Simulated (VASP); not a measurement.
Computed with PBEsol GGA, VASP's PBE PAW potentials (set 64) (plane waves; VASP 6.6.1).

A VASP calculation is set up with these files.

**KPOINTS**
```
Automatic mesh
0
Gamma
9 9 9
0 0 0
```

File POSCAR:
```
MgS
1.0
  0.0000000000   2.6255790372   2.6255790372
  2.6255790372   0.0000000000   2.6255790372
  2.6255790372   2.6255790372   0.0000000000
Mg S
1 1
Direct
  0.0000000000   0.0000000000   0.0000000000
  0.2500000000   0.2500000000   0.2500000000
```

### INCAR
```
SYSTEM = MgS
PREC = Accurate
ENCUT = 500
EDIFF = 1E-6
NELM = 100
ALGO = Normal
LREAL = .FALSE.
LASPH = .TRUE.
ISMEAR = 0
SIGMA = 0.05
GGA = PS
LWAVE = .FALSE.
LCHARG = .FALSE.
IBRION = 2
ISIF = 3
NSW = 40
EDIFFG = -0.02
PSTRESS = 200
```

POTCAR, in this order: Mg S (PBE.64 set). Program: vasp_std.

Question: Predict the energy per atom (σ→0), without the pressure–volume term.

Answer: 
The energy per atom (σ→0) is -4.228 eV/atom.

File OSZICAR:
```
...
DAV:   6    -0.851137005084E+01    0.44832E+00   -0.10777E+00   568   0.525E+00    0.354E+00
DAV:   7    -0.845537115995E+01    0.55999E-01   -0.28123E-01   664   0.278E+00    0.247E+00
DAV:   8    -0.845601832342E+01   -0.64716E-03   -0.87703E-03   664   0.817E-01    0.901E-01
DAV:   9    -0.845572021724E+01    0.29811E-03   -0.62218E-04   752   0.187E-01    0.229E-01
DAV:  10    -0.845577651426E+01   -0.56297E-04   -0.91810E-05   688   0.699E-02    0.237E-02
DAV:  11    -0.845577849463E+01   -0.19804E-05   -0.43002E-06   840   0.133E-02    0.950E-03
DAV:  12    -0.845577868965E+01   -0.19502E-06   -0.58117E-07   568   0.528E-03
   1 F= -.39369623E+01 E0= -.39369623E+01  d E =-.393696E+01
```

The structure was generated: MgS was put into the zinc blende type (F-43m), which need not be its known phase. It was relaxed first under an external pressure of 20 GPa. With PSTRESS set, F and E0 in the last line of OSZICAR are enthalpies per cell: they include the pressure–volume term, which the DAV lines leave out.
